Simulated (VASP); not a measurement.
All values below come from PBE GGA, VASP's PBE PAW potentials (set 64) (plane waves; VASP).

VASP ran on this input.

INCAR:
```
ALGO=Normal
EDIFF=1E-6
ENCUT=240
GGA=PE
ISIF=2
ISMEAR=1
LASPH=.TRUE.
LCHARG=.FALSE.
LMAXMIX=6
LREAL=.FALSE.
LWAVE=.FALSE.
NELM=100
PREC=Accurate
SIGMA=0.1
SYSTEM=Tb
```

POSCAR:
```
Tb
3.6627190
  1.0000000000   0.0000000000   0.0000000000
 -0.5000001365   0.8660254854   0.0000000000
  0.0000000000   0.0000000000   4.8530747240
Tb
6
Cartesian
  0.5000004545   0.2886748731   4.4514342598
 -0.0000005910   0.5773506123   0.4016404642
 -0.0000005910   0.5773506123   2.0248968978
  0.5000004545   0.2886748731   2.8281778262
  0.0000000000   0.0000000000   1.2132686810
  0.0000000000   0.0000000000   3.6398060430
```

KPOINTS:
```
Automatic mesh
0
Gamma
6 6 6
0 0 0
```

POTCAR, in this order: Tb_3 (PBE.64 set). Program: vasp_std.

The run wrote:

OSZICAR:
```
       N       E                     dE             d eps       ncg     rms          rms(c)
DAV:   1     0.158521086318E+03    0.15852E+03   -0.17817E+04  1936   0.855E+02
DAV:   2    -0.133905556515E+02   -0.17191E+03   -0.16847E+03  1968   0.261E+02
DAV:   3    -0.265669972448E+02   -0.13176E+02   -0.12878E+02  2440   0.441E+01
DAV:   4    -0.272151351177E+02   -0.64814E+00   -0.62871E+00  2288   0.732E+00
DAV:   5    -0.272496797756E+02   -0.34545E-01   -0.34356E-01  2376   0.149E+00    0.364E+01
DAV:   6    -0.272471664957E+02    0.25133E-02   -0.95358E-02  2280   0.159E+00    0.216E+01
DAV:   7    -0.272733928227E+02   -0.26226E-01   -0.16480E-01  2248   0.211E+00    0.792E-01
DAV:   8    -0.272699009397E+02    0.34919E-02   -0.39111E-02  2296   0.856E-01    0.454E-01
DAV:   9    -0.272692890022E+02    0.61194E-03   -0.54412E-03  2136   0.357E-01    0.230E-01
DAV:  10    -0.272693234410E+02   -0.34439E-04   -0.51639E-04  2432   0.116E-01    0.502E-02
DAV:  11    -0.272693091174E+02    0.14324E-04   -0.51356E-05  2224   0.375E-02    0.284E-02
DAV:  12    -0.272693112198E+02   -0.21024E-05   -0.62295E-06  2192   0.135E-02    0.473E-03
DAV:  13    -0.272693117542E+02   -0.53435E-06   -0.38029E-07  1384   0.443E-03
   1 F= -.27269312E+02 E0= -.27270175E+02  d E =0.258828E-02
```

OUTCAR:
```
------------------------ aborting loop because EDIFF is reached ----------------------------------------
  FORCE on cell =-STRESS in cart. coord.  units (eV):
  Direction    XX          YY          ZZ          XY          YZ          ZX
  --------------------------------------------------------------------------------------
  Total       -3.5732422     -3.5732429     -3.7997360      0.0000006      0.0000000      0.0000000
  in kB      -27.7213635    -27.7213687    -29.4785115      0.0000044      0.0000000      0.0000000
  external PRESSURE =     -28.3070812 kB  Pullay stress =       0.0000000 kB
  volume of cell :      206.52
      direct lattice vectors                 reciprocal lattice vectors
     3.662719000  0.000000000  0.000000000     0.273021217  0.157628901  0.000000000
    -1.831360000  3.172008000  0.000000000     0.000000000  0.315257717  0.000000000
     0.000000000  0.000000000 17.775449000     0.000000000  0.000000000  0.056257369
 POSITION                                       TOTAL-FORCE (eV/Angst)
 -----------------------------------------------------------------------------------
      1.83136      1.05733     16.30435         0.000000      0.000000     -0.061610
     -0.00000      2.11467      1.47110        -0.000000     -0.000000      0.061610
     -0.00000      2.11467      7.41663         0.000000     -0.000000     -0.061610
      1.83136      1.05733     10.35882         0.000000      0.000000      0.061610
      0.00000      0.00000      4.44386        -0.000000      0.000000      0.000000
      0.00000      0.00000     13.33159        -0.000000     -0.000000      0.000000
 -----------------------------------------------------------------------------------
    total drift:                               -0.000000      0.000000      0.000000
  FREE ENERGIE OF THE ION-ELECTRON SYSTEM (eV)
  ---------------------------------------------------
  free  energy   TOTEN  =       -27.2693117542 eV

  energy  without entropy=      -27.2719000388  energy(sigma->0) =      -27.27017452
```
(Selected blocks of OUTCAR.)

The 4f electrons are frozen in the core of the lanthanide potential, so the 4f levels and their magnetism are missing. The run is not spin-polarised, though terbium metal is magnetic at low temperature. Any Pulay error in the stress, from the finite cut-off, would pull relaxed volumes low.

The structure comes from a computed database's Tb entry. It is a six-layer close-packed stacking, not the two-layer hcp structure of terbium metal at ambient conditions; how the two compare in energy isn't given here. The cell was not relaxed at this level. The k-mesh is coarse (spacing up to 0.33 per Å, 2π included), so the numbers may not be converged in it. The run is one of a series of settings (ENCUT = 240, ISPIN removed, the spin start removed, KPOINTS 6×6×6 Γ-centred mesh, POTCAR Tb_3 (PBE.64 set) against the base run), some of them coarse on purpose.
